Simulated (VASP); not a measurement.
These are PBEsol GGA, VASP's PBE PAW potentials (set 64) (plane waves; VASP) values and carry that method's errors.

Input for VASP

**INCAR**
```
! general
SYSTEM = Na2S
PREC   = Accurate
ENCUT  = 400
LREAL  = .FALSE.
LASPH  = .TRUE.
ICHARG = 11

! electronic loop
EDIFF  = 1E-7
NELM   = 100
ALGO   = Normal

! smearing
ISMEAR = 0
SIGMA  = 0.05

! functional
GGA    = PS

! output
LWAVE  = .FALSE.
LCHARG = .FALSE.
LORBIT = 11
```

**KPOINTS**
```
k-points along high-symmetry lines
15
Line-mode
Reciprocal
  0.000000   0.000000   0.000000 ! GAMMA
  0.500000   0.000000   0.500000 ! X

  0.500000   0.000000   0.500000 ! X
  0.625000   0.250000   0.625000 ! U

  0.375000   0.375000   0.750000 ! K
  0.000000   0.000000   0.000000 ! GAMMA

  0.000000   0.000000   0.000000 ! GAMMA
  0.500000   0.500000   0.500000 ! L

  0.500000   0.500000   0.500000 ! L
  0.500000   0.250000   0.750000 ! W

  0.500000   0.250000   0.750000 ! W
  0.500000   0.000000   0.500000 ! X
```

POSCAR:
```
Na2S
1
    0.0000000000     3.2494931774     3.2494931774
    3.2494931774     0.0000000000     3.2494931774
    3.2494931774     3.2494931774    -0.0000000000
Na S
2 1
Direct
  0.2500000000   0.2500000000   0.2500000000
  0.7500000000   0.7500000000   0.7500000000
  0.0000000000   1.0000000000   0.0000000000
```

POTCAR, in this order: Na_pv S (PBE.64 set). Program: vasp_std. Read from the step before: CHGCAR.

The resulting files:

### OSZICAR
```
       N       E                     dE             d eps       ncg     rms          rms(c)
DAV:   1     0.130325568746E+03    0.13033E+03   -0.94418E+03  2526   0.125E+03
DAV:   2    -0.144322856117E+00   -0.13047E+03   -0.12835E+03  2700   0.336E+02
DAV:   3    -0.988055295676E+01   -0.97362E+01   -0.95661E+01  3258   0.932E+01
DAV:   4    -0.100452732675E+02   -0.16472E+00   -0.16462E+00  2958   0.129E+01
DAV:   5    -0.100485588278E+02   -0.32856E-02   -0.32854E-02  3234   0.185E+00
DAV:   6    -0.100486906953E+02   -0.13187E-03   -0.13187E-03  3056   0.354E-01
DAV:   7    -0.100486990278E+02   -0.83324E-05   -0.83324E-05  3378   0.843E-02
DAV:   8    -0.100486994699E+02   -0.44213E-06   -0.44211E-06  3096   0.177E-02
DAV:   9    -0.100486994947E+02   -0.24828E-07   -0.24830E-07  2668   0.381E-03
   1 F= -.10048699E+02 E0= -.10048699E+02  d E =-.898963E-18
```

### OUTCAR
```
 val. band max:        0.1952273453   @ k =   0.0000   0.0000   0.0000

 cond. band min:       2.6211467080   @ k =   0.0000   0.0000   0.0000



 k-point     1 :       0.0000    0.0000    0.0000
  band No.  band energies     occupation
      1     -21.8300      2.00000
      2     -21.8300      2.00000
      3     -21.8300      2.00000
      4     -21.7713      2.00000
      5     -21.7713      2.00000
      6     -21.7713      2.00000
      7      -9.9609      2.00000
      8       0.1952      2.00000
      9       0.1952      2.00000
     10       0.1952      2.00000
     11       2.6211      0.00000
     12       7.9222      0.00000
     13       7.9222      0.00000
     14       7.9222      0.00000

 k-point     2 :       0.0357    0.0000    0.0357
  band No.  band energies     occupation
      1     -21.8302      2.00000
      2     -21.8302      2.00000
      3     -21.8291      2.00000
      4     -21.7724      2.00000
      5     -21.7712      2.00000
      6     -21.7712      2.00000
      7      -9.9567      2.00000
      8       0.1517      2.00000
      9       0.1885      2.00000
     10       0.1885      2.00000
     11       2.6850      0.00000
     12       7.8908      0.00000
     13       7.9400      0.00000
     14       7.9400      0.00000

 k-point     3 :       0.0714    0.0000    0.0714
  band No.  band energies     occupation
      1     -21.8306      2.00000
      2     -21.8306      2.00000
      3     -21.8264      2.00000
      4     -21.7757      2.00000
      5     -21.7709      2.00000
      6     -21.7709      2.00000
      7      -9.9442      2.00000
      8       0.0345      2.00000
      9       0.1688      2.00000
     10       0.1688      2.00000
     11       2.8616      0.00000
     12       7.8009      0.00000
     13       7.9928      0.00000
     14       7.9928      0.00000

 k-point     4 :       0.1071    0.0000    0.1071
  band No.  band energies     occupation
      1     -21.8314      2.00000
...
```

The density is held fixed in this step, so its total energy and stress have no physical meaning.

The compound is Na2S in the antifluorite structure. It was relaxed first.
